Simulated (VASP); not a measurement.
OSZICAR of a VASP run on SnO (relaxed from the CsCl type structure, space group Pm-3m):

OSZICAR:
```
       N       E                     dE             d eps       ncg     rms          rms(c)
DAV:   1     0.158584246003E+03    0.15858E+03   -0.11918E+04  2422   0.253E+03
DAV:   2     0.161605162344E+01   -0.15697E+03   -0.15183E+03  2616   0.492E+02
DAV:   3    -0.117996922908E+02   -0.13416E+02   -0.13205E+02  2742   0.121E+02
DAV:   4    -0.120897745744E+02   -0.29008E+00   -0.28999E+00  2670   0.189E+01
DAV:   5    -0.120968771939E+02   -0.71026E-02   -0.71025E-02  2974   0.297E+00    0.714E+00
DAV:   6    -0.107493658739E+02    0.13475E+01   -0.93169E+00  3106   0.466E+01    0.410E+00
DAV:   7    -0.105978581135E+02    0.15151E+00   -0.11196E+00  2616   0.795E+00    0.130E+00
DAV:   8    -0.105750629762E+02    0.22795E-01   -0.12567E-01  2418   0.324E+00    0.286E-01
DAV:   9    -0.105736564310E+02    0.14065E-02   -0.77196E-03  3370   0.752E-01    0.737E-02
DAV:  10    -0.105736880165E+02   -0.31586E-04   -0.77307E-04  2866   0.455E-01    0.208E-02
DAV:  11    -0.105736795725E+02    0.84440E-05   -0.13092E-04  3358   0.201E-01    0.174E-02
DAV:  12    -0.105736741083E+02    0.54642E-05   -0.26474E-05  3484   0.663E-02    0.392E-03
DAV:  13    -0.105736743529E+02   -0.24459E-06   -0.13490E-06  1522   0.138E-02
   1 F= -.88779777E+01 E0= -.88779253E+01  d E =-.887798E+01
```

Question: Which electronic solver shows in the log?

Answer: It is blocked Davidson (ALGO = Normal, or the opening steps of other solvers). The INCAR had ALGO = Normal.

Question: Can the final energy be trusted as converged?

Answer: Self-consistency was reached. It stopped with EDIFF = 1E-6, NELM = 100, NSW = 40 and EDIFFG = -0.02 after 1 ionic step (PBEsol GGA, plane waves, VASP's PBE PAW potentials (set 64)).

The structure was generated: SnO was put into the CsCl type type (Pm-3m), which need not be its known phase. This run relaxes it under an external pressure of 10 GPa (PSTRESS = 100), so F and E0 in the last line include the pressure–volume term and are enthalpies; the energy itself is in the last DAV line.
